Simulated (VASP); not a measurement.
Input:

```yaml
crystal:
  lattice:
    - [0.00000, 2.71031, 2.71031]
    - [2.71031, 0.00000, 2.71031]
    - [2.71031, 2.71031, 0.00000]
  atoms:
    - { symbol: K, position: [0.00000, 0.00000, 0.00000] }
    - { symbol: F, position: [0.50000, 0.50000, 0.50000] }
```

Method: PBE GGA, VASP's PBE PAW potentials (set 64) (plane waves; VASP). Numerical set-up: 600 eV cut-off, 8×8×8 Γ-centred mesh, Gaussian smearing of 0.050 eV, potentials K_sv F.

Stress in GPa, positive for a compressed cell; the cube axes lie along x, y and z, and the ions stay on their sites.

| strain | σxx | σyy | σzz |
|---|---|---|---|
| none | -0.02 | -0.02 | -0.02 |
| εxx = +1.0 %, εyy = +1.0 % | -0.72 | -0.72 | -0.30 |
| εxx = +0.5 %, εyy = +0.5 %, εzz = +0.5 % | -0.45 | -0.45 | -0.45 |
| εxx = -0.5 %, εyy = -0.5 %, εzz = -0.5 % | 0.44 | 0.44 | 0.44 |
| εxx = -0.5 %, εyy = -0.5 % | 0.37 | 0.37 | 0.12 |

Task: Fit C11 and C12 to these rows, and predict the stress for εxx = +1.5 %, εyy = +1.5 %, εzz = +1.5 %.

Result: Least squares on Δσ_i = −C11 ε_i − C12 (ε_j + ε_k) over all components shown gives C11 = 58 GPa and C12 = 15 GPa, and so σxx, σyy, σzz = -1.33, -1.33, -1.33 GPa. The run gave -1.21, -1.21, -1.21 GPa; the difference holds the non-linear terms and numerical noise.

Left out are shears, moved atoms, failed runs and, from the fit, strains over 2.5 %.

The compound is KF in the rock salt structure.
